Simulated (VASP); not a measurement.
These are PBE GGA + U (Dudarev), VASP's PBE PAW potentials (set 64) (plane waves; VASP 6.6.1) values and carry that method's errors.

Input for VASP

KPOINTS:
```
Automatic mesh
0
Gamma
6 6 4
0 0 0
```

### POSCAR
```
MoC
1.0
  3.9638470000   0.0000000000   0.0000000000
 -1.9819230000   3.4327920000   0.0000000000
  0.0000000000   0.0000000000   5.5246320000
Mo C
2 2
Cartesian
  0.0000000000   0.0000000000   0.0000000000
  0.0000000000   0.0000000000   2.7623160000
 -0.0000016486   2.2885291443   1.3811580000
  1.9819256486   1.1442628557   4.1434740000
```

### INCAR
```
ALGO  =  Normal   ! blocked Davidson
LWAVE  =  .False.
SYSTEM  =  MoC
LORBIT  =  10
LDAUPRINT  =  1
ISMEAR  =  0
LREAL  =  .False.   ! projection in real space or not
LDAUL  =  2 -1
SIGMA  =  0.05
LDAU  =  .True.
LDAUJ  =  0 0
NELM  =  100   ! most electronic steps
PREC  =  Accurate
LCHARG  =  .False.
GGA  =  PE   ! PBE
LDAUU  =  8.0 0
LDAUTYPE  =  2   ! Dudarev
LASPH  =  .True.   ! aspherical one-centre terms
ISIF  =  2   ! forces and stress, cell fixed
LMAXMIX  =  4
ENCUT  =  520
EDIFF  =  1E-6
```

POTCAR, in this order: Mo_sv C (PBE.64 set). Program: vasp_std.

Output of the run:

**OSZICAR**
```
...
DAV:  12    -0.128560485604E+02    0.44674E+00   -0.42664E+00  1208   0.641E+00    0.157E+00
DAV:  13    -0.131349693867E+02   -0.27892E+00   -0.15087E+00  1192   0.417E+00    0.130E+00
DAV:  14    -0.135242786054E+02   -0.38931E+00   -0.27329E+00  1246   0.501E+00    0.229E+00
DAV:  15    -0.134634240116E+02    0.60855E-01   -0.82607E-02  1156   0.127E+00    0.199E+00
DAV:  16    -0.136807403134E+02   -0.21732E+00   -0.48518E-01  1270   0.251E+00    0.271E+00
DAV:  17    -0.130831773243E+02    0.59756E+00   -0.53464E+00  1246   0.688E+00    0.211E+00
DAV:  18    -0.130689409043E+02    0.14236E-01   -0.19719E-01  1194   0.164E+00    0.260E+00
DAV:  19    -0.129334899599E+02    0.13545E+00   -0.67577E-01  1228   0.230E+00    0.304E+00
DAV:  20    -0.128583321991E+02    0.75158E-01   -0.17541E-01  1296   0.134E+00    0.333E+00
DAV:  21    -0.128794366496E+02   -0.21104E-01   -0.10997E-02  1118   0.422E-01    0.324E+00
DAV:  22    -0.128767791595E+02    0.26575E-02   -0.31760E-04  1072   0.707E-02    0.325E+00
DAV:  23    -0.128780399517E+02   -0.12608E-02   -0.10797E-04  1090   0.298E-02    0.325E+00
DAV:  24    -0.127796160716E+02    0.98424E-01   -0.25552E-01  1282   0.148E+00    0.355E+00
DAV:  25    -0.128155405773E+02   -0.35925E-01   -0.49435E-02  1296   0.624E-01    0.353E+00
DAV:  26    -0.128258616276E+02   -0.10321E-01   -0.27881E-03  1256   0.214E-01    0.356E+00
DAV:  27    -0.128094612903E+02    0.16400E-01   -0.69959E-03  1276   0.256E-01    0.353E+00
DAV:  28    -0.131347244204E+02   -0.32526E+00   -0.33218E+00  1308   0.513E+00    0.423E+00
DAV:  29    -0.131644942490E+02   -0.29770E-01   -0.71797E-02  1174   0.107E+00    0.436E+00
DAV:  30    -0.130856734182E+02    0.78821E-01   -0.17690E-01  1308   0.110E+00    0.381E+00
DAV:  31    -0.134556802873E+02   -0.37001E+00   -0.28537E+00  1272   0.465E+00    0.418E+00
DAV:  32    -0.133961179634E+02    0.59562E-01   -0.74312E-02  1138   0.115E+00    0.395E+00
DAV:  33    -0.133054235203E+02    0.90694E-01   -0.15322E-01  1332   0.130E+00    0.338E+00
DAV:  34    -0.133029419424E+02    0.24816E-02   -0.18642E-03  1054   0.230E-01    0.336E+00
DAV:  35    -0.133178593099E+02   -0.14917E-01   -0.35330E-03  1318   0.182E-01    0.340E+00
DAV:  36    -0.134602103132E+02   -0.14235E+00   -0.26786E-01  1184   0.182E+00    0.338E+00
DAV:  37    -0.134371161887E+02    0.23094E-01   -0.10082E-02  1108   0.487E-01    0.312E+00
DAV:  38    -0.134708345284E+02   -0.33718E-01   -0.19506E-02  1262   0.536E-01    0.312E+00
DAV:  39    -0.134969666933E+02   -0.26132E-01   -0.10513E-02  1262   0.406E-01    0.308E+00
DAV:  40    -0.135009719861E+02   -0.40053E-02   -0.33086E-04  1158   0.759E-02    0.310E+00
DAV:  41    -0.134971513688E+02    0.38206E-02   -0.17339E-04  1136   0.421E-02    0.308E+00
DAV:  42    -0.135588804743E+02   -0.61729E-01   -0.36811E-02  1280   0.631E-01    0.323E+00
DAV:  43    -0.135680444979E+02   -0.91640E-02   -0.26979E-03  1186   0.239E-01    0.322E+00
DAV:  44    -0.135443673046E+02    0.23677E-01   -0.57115E-03  1174   0.299E-01    0.327E+00
DAV:  45    -0.136473546003E+02   -0.10299E+00   -0.11084E-01  1284   0.106E+00    0.328E+00
DAV:  46    -0.136645473675E+02   -0.17193E-01   -0.80957E-03  1256   0.360E-01    0.326E+00
DAV:  47    -0.137200075627E+02   -0.55460E-01   -0.37625E-02  1266   0.658E-01    0.316E+00
DAV:  48    -0.137212347011E+02   -0.12271E-02   -0.68438E-04  1024   0.129E-01    0.317E+00
DAV:  49    -0.137063199044E+02    0.14915E-01   -0.64252E-03  1194   0.503E-01    0.303E+00
DAV:  50    -0.138351225514E+02   -0.12880E+00   -0.25863E-01  1228   0.189E+00    0.261E+00
DAV:  51    -0.139149174949E+02   -0.79795E-01   -0.25722E-01  1234   0.200E+00    0.215E+00
DAV:  52    -0.139203943802E+02   -0.54769E-02   -0.76380E-03  1150   0.399E-01    0.220E+00
DAV:  53    -0.138895867683E+02    0.30808E-01   -0.50382E-02  1276   0.869E-01    0.206E+00
DAV:  54    -0.139224114478E+02   -0.32825E-01   -0.78291E-02  1284   0.985E-01    0.226E+00
DAV:  55    -0.139143073015E+02    0.81041E-02   -0.66006E-03  1104   0.465E-01    0.209E+00
DAV:  56    -0.139430554432E+02   -0.28748E-01   -0.24414E-01  1228   0.162E+00    0.241E+00
DAV:  57    -0.139378198642E+02    0.52356E-02   -0.77460E-02  1312   0.116E+00    0.245E+00
DAV:  58    -0.139293169872E+02    0.85029E-02   -0.76006E-03  1210   0.424E-01    0.233E+00
DAV:  59    -0.139218725620E+02    0.74444E-02   -0.37341E-03  1178   0.295E-01    0.234E+00
DAV:  60    -0.139379642734E+02   -0.16092E-01   -0.21985E-02  1308   0.558E-01    0.221E+00
DAV:  61    -0.139429744682E+02   -0.50102E-02   -0.32862E-02  1242   0.887E-01    0.194E+00
DAV:  62    -0.139403604533E+02    0.26140E-02   -0.65742E-03  1252   0.362E-01    0.194E+00
DAV:  63    -0.139066450383E+02    0.33715E-01   -0.76515E-02  1292   0.117E+00    0.194E+00
DAV:  64    -0.138967170083E+02    0.99280E-02   -0.65675E-03  1316   0.356E-01    0.212E+00
DAV:  65    -0.139169136231E+02   -0.20197E-01   -0.12451E-02  1190   0.546E-01    0.211E+00
DAV:  66    -0.139034712263E+02    0.13442E-01   -0.74598E-01  1276   0.333E+00    0.115E+00
DAV:  67    -0.139014767858E+02    0.19944E-02   -0.21135E-02  1074   0.694E-01    0.118E+00
DAV:  68    -0.138888968962E+02    0.12580E-01   -0.84670E-03  1236   0.418E-01    0.124E+00
DAV:  69    -0.138958067581E+02   -0.69099E-02   -0.58022E-03  1300   0.258E-01    0.126E+00
DAV:  70    -0.138879316331E+02    0.78751E-02   -0.26909E-03  1202   0.208E-01    0.131E+00
DAV:  71    -0.138838702690E+02    0.40614E-02   -0.34920E-03  1266   0.312E-01    0.134E+00
DAV:  72    -0.139024685890E+02   -0.18598E-01   -0.18428E-02  1228   0.550E-01    0.121E+00
DAV:  73    -0.139024580714E+02    0.10518E-04   -0.51799E-04  1066   0.115E-01    0.122E+00
DAV:  74    -0.138864155267E+02    0.16043E-01   -0.13845E-02  1214   0.491E-01    0.134E+00
DAV:  75    -0.138748630712E+02    0.11552E-01   -0.48305E-03  1154   0.313E-01    0.141E+00
DAV:  76    -0.138717065540E+02    0.31565E-02   -0.13001E-03  1320   0.129E-01    0.140E+00
DAV:  77    -0.138716970101E+02    0.95440E-05   -0.16586E-05   940   0.243E-02    0.140E+00
DAV:  78    -0.138623610565E+02    0.93360E-02   -0.42278E-03  1268   0.256E-01    0.147E+00
DAV:  79    -0.138635973703E+02   -0.12363E-02   -0.19703E-04  1178   0.808E-02    0.145E+00
DAV:  80    -0.138649327837E+02   -0.13354E-02   -0.20711E-04  1148   0.865E-02    0.142E+00
DAV:  81    -0.138610814095E+02    0.38514E-02   -0.10761E-02  1220   0.573E-01    0.149E+00
DAV:  82    -0.138809169732E+02   -0.19836E-01   -0.24658E-02  1300   0.575E-01    0.136E+00
DAV:  83    -0.138829804767E+02   -0.20635E-02   -0.15685E-03  1278   0.173E-01    0.136E+00
DAV:  84    -0.138863861985E+02   -0.34057E-02   -0.21436E-03  1308   0.177E-01    0.135E+00
DAV:  85    -0.138900979953E+02   -0.37118E-02   -0.30817E-03  1312   0.213E-01    0.133E+00
DAV:  86    -0.139002094132E+02   -0.10111E-01   -0.75166E-02  1284   0.102E+00    0.120E+00
DAV:  87    -0.139018944402E+02   -0.16850E-02   -0.12279E-03  1020   0.193E-01    0.118E+00
DAV:  88    -0.139010009178E+02    0.89352E-03   -0.35581E-03  1286   0.218E-01    0.121E+00
DAV:  89    -0.139006961310E+02    0.30479E-03   -0.66988E-04  1332   0.102E-01    0.123E+00
DAV:  90    -0.139009084648E+02   -0.21233E-03   -0.41090E-05  1104   0.405E-02    0.123E+00
DAV:  91    -0.139118300209E+02   -0.10922E-01   -0.39515E-02  1308   0.798E-01    0.150E+00
DAV:  92    -0.139127038418E+02   -0.87382E-03   -0.23114E-03  1230   0.261E-01    0.152E+00
DAV:  93    -0.139158366087E+02   -0.31328E-02   -0.12144E-02  1294   0.473E-01    0.143E+00
DAV:  94    -0.139193778842E+02   -0.35413E-02   -0.48606E-03  1176   0.339E-01    0.134E+00
DAV:  95    -0.139158015113E+02    0.35764E-02   -0.21748E-02  1308   0.511E-01    0.126E+00
DAV:  96    -0.139193080360E+02   -0.35065E-02   -0.19505E-02  1316   0.545E-01    0.128E+00
DAV:  97    -0.139159236745E+02    0.33844E-02   -0.15105E-02  1308   0.413E-01    0.118E+00
DAV:  98    -0.139130105250E+02    0.29131E-02   -0.36658E-03  1272   0.285E-01    0.115E+00
DAV:  99    -0.139129986614E+02    0.11864E-04   -0.44902E-05   858   0.393E-02    0.115E+00
DAV: 100    -0.139176886232E+02   -0.46900E-02   -0.52875E-03  1246   0.381E-01
   1 F= -.13917689E+02 E0= -.13915077E+02  d E =-.522371E-02
```

**OUTCAR**
```
------------------------ aborting loop EDIFF was not reached (unconverged)  ----------------------------
  FORCE on cell =-STRESS in cart. coord.  units (eV):
  Direction    XX          YY          ZZ          XY          YZ          ZX
  --------------------------------------------------------------------------------------
  Total      -20.0129552    -20.0129528     -7.7795012     -0.0000029     -0.0000000      0.0000000
  in kB     -426.5344147   -426.5343653   -165.8038493     -0.0000621     -0.0000000      0.0000000
  external PRESSURE =    -339.6242098 kB  Pullay stress =       0.0000000 kB
  volume of cell :       75.17
      direct lattice vectors                 reciprocal lattice vectors
     3.963847000  0.000000000  0.000000000     0.252280171  0.145653996  0.000000000
    -1.981923000  3.432792000  0.000000000     0.000000000  0.291308066  0.000000000
     0.000000000  0.000000000  5.524632000     0.000000000  0.000000000  0.181007531
 POSITION                                       TOTAL-FORCE (eV/Angst)
 -----------------------------------------------------------------------------------
      0.00000      0.00000      0.00000         0.000000      0.000000      0.000000
      0.00000      0.00000      2.76232         0.000000      0.000000      0.000000
     -0.00000      2.28853      1.38116         0.000000      0.000000      0.000000
      1.98193      1.14426      4.14347        -0.000000      0.000000     -0.000000
 -----------------------------------------------------------------------------------
    total drift:                                0.000000      0.000000      0.000000
  FREE ENERGIE OF THE ION-ELECTRON SYSTEM (eV)
  ---------------------------------------------------
  free  energy   TOTEN  =       -13.9176886232 eV

  energy  without entropy=      -13.9124649095  energy(sigma->0) =      -13.91507677

 total charge

# of ion       s       p       d       tot
------------------------------------------
    1        2.257   6.097   3.407  11.760
    2        2.257   6.097   3.407  11.760
    3        0.881   1.224   0.000   2.105
    4        0.881   1.224   0.000   2.105
--------------------------------------------------
tot          6.276  14.642   6.813  27.731
```
(Selected blocks of OUTCAR.)

File stdout:
```
...
DAV:  81    -0.138610814095E+02    0.38514E-02   -0.10761E-02  1220   0.573E-01    0.149E+00
DAV:  82    -0.138809169732E+02   -0.19836E-01   -0.24658E-02  1300   0.575E-01    0.136E+00
DAV:  83    -0.138829804767E+02   -0.20635E-02   -0.15685E-03  1278   0.173E-01    0.136E+00
DAV:  84    -0.138863861985E+02   -0.34057E-02   -0.21436E-03  1308   0.177E-01    0.135E+00
DAV:  85    -0.138900979953E+02   -0.37118E-02   -0.30817E-03  1312   0.213E-01    0.133E+00
DAV:  86    -0.139002094132E+02   -0.10111E-01   -0.75166E-02  1284   0.102E+00    0.120E+00
DAV:  87    -0.139018944402E+02   -0.16850E-02   -0.12279E-03  1020   0.193E-01    0.118E+00
DAV:  88    -0.139010009178E+02    0.89352E-03   -0.35581E-03  1286   0.218E-01    0.121E+00
DAV:  89    -0.139006961310E+02    0.30479E-03   -0.66988E-04  1332   0.102E-01    0.123E+00
DAV:  90    -0.139009084648E+02   -0.21233E-03   -0.41090E-05  1104   0.405E-02    0.123E+00
DAV:  91    -0.139118300209E+02   -0.10922E-01   -0.39515E-02  1308   0.798E-01    0.150E+00
DAV:  92    -0.139127038418E+02   -0.87382E-03   -0.23114E-03  1230   0.261E-01    0.152E+00
DAV:  93    -0.139158366087E+02   -0.31328E-02   -0.12144E-02  1294   0.473E-01    0.143E+00
DAV:  94    -0.139193778842E+02   -0.35413E-02   -0.48606E-03  1176   0.339E-01    0.134E+00
DAV:  95    -0.139158015113E+02    0.35764E-02   -0.21748E-02  1308   0.511E-01    0.126E+00
DAV:  96    -0.139193080360E+02   -0.35065E-02   -0.19505E-02  1316   0.545E-01    0.128E+00
DAV:  97    -0.139159236745E+02    0.33844E-02   -0.15105E-02  1308   0.413E-01    0.118E+00
DAV:  98    -0.139130105250E+02    0.29131E-02   -0.36658E-03  1272   0.285E-01    0.115E+00
DAV:  99    -0.139129986614E+02    0.11864E-04   -0.44902E-05   858   0.393E-02    0.115E+00
DAV: 100    -0.139176886232E+02   -0.46900E-02   -0.52875E-03  1246   0.381E-01

 -----------------------------------------------------------------------------
|                                                                             |
|           W    W    AA    RRRRR   N    N  II  N    N   GGGG   !!!           |
|           W    W   A  A   R    R  NN   N  II  NN   N  G    G  !!!           |
|           W    W  A    A  R    R  N N  N  II  N N  N  G       !!!           |
|           W WW W  AAAAAA  RRRRR   N  N N  II  N  N N  G  GGG   !            |
|           WW  WW  A    A  R   R   N   NN  II  N   NN  G    G                |
|           W    W  A    A  R    R  N    N  II  N    N   GGGG   !!!           |
|                                                                             |
|     The electronic self-consistency was not achieved in the given           |
|     number of steps (NELM). The forces and other quantities evaluated       |
|     might not be reliable so examine the results carefully. If you find     |
|     spurious results, we suggest increasing NELM, if you were close to      |
|     convergence or switching to a different ALGO or adjusting the           |
|     density mixing parameters otherwise.                                    |
|                                                                             |
 -----------------------------------------------------------------------------

   1 F= -.13917689E+02 E0= -.13915077E+02  d E =-.522371E-02
```

The run did not converge; its last values are not results.

The structure was generated: MoC was put into the NiAs type (P6_3/mmc), which need not be its known phase. The cell was not relaxed at this level. The k-mesh is coarse (spacing up to 0.31 per Å, 2π included), so the numbers may not be converged in it. The run is one of a series of settings (LDAU = .TRUE., LDAUJ = 0 0, LDAUL = 2 -1, LDAUTYPE = 2, LDAUU = 8.0 0 against the base run), some of them coarse on purpose.
